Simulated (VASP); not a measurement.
Consider the following.

```xyz
6
Lattice="0.0000 3.5736 3.5736 3.5736 0.0000 3.5736 3.5736 3.5736 0.0000" Properties=species:S:1:pos:R:3 pbc="T T T"
Y      3.5736     3.5736     3.5736
Y      5.3604     5.3604     5.3604
Ni     2.6802     2.6802     0.8934
Ni     2.6802     0.8934     2.6802
Ni     0.8934     0.8934     0.8934
Ni     0.8934     2.6802     2.6802
```

These are LDA (Ceperley-Alder, Perdew-Zunger), VASP's LDA PAW potentials (set 64) (plane waves; VASP) values and carry that method's errors. Settings: 300 eV cut-off, 7×7×7 Γ-centred mesh, Fermi-Dirac smearing of 0.14 eV, potentials Y_sv Ni.

Question: Give the energies of bands 22 to 35 at the high-symmetry points, in eV from the Fermi level.

Answer: 
```
band      Γ      X      U      L      W
----  -----  -----  -----  -----  -----
22    -1.10  -2.13  -2.00  -2.06  -1.88
23    -1.10  -1.85  -1.70  -1.75  -1.84
24    -1.09  -1.85  -1.68  -1.75  -1.84
25    -1.09  -1.79  -1.54  -1.13  -1.45
26    -1.09  -1.79  -1.51  -1.09  -1.45
27    -1.05  -0.98  -1.19  -1.09  -1.25
28    -1.05  -0.98  -1.18  -0.90  -1.25
29    -0.15  -0.97  -0.91  -0.90  -0.79
30    -0.15  -0.97  -0.75  -0.15  -0.79
31    -0.15  -0.09  -0.31   0.63  -0.13
32    -0.10  -0.09   0.32   0.63  -0.13
33    -0.10   1.27   0.94   0.70   1.33
34    -0.10   1.27   1.59   0.93   1.33
35     0.71   1.86   1.75   0.93   1.68
```

It has no gap at this level: it comes out as a metal or semimetal.

The structure comes from a computed database's YNi2 entry (Fd-3m); how it stands against other phases isn't given here. The cell was not relaxed at this level. The run is not spin-polarised, so no magnetic state was tried.
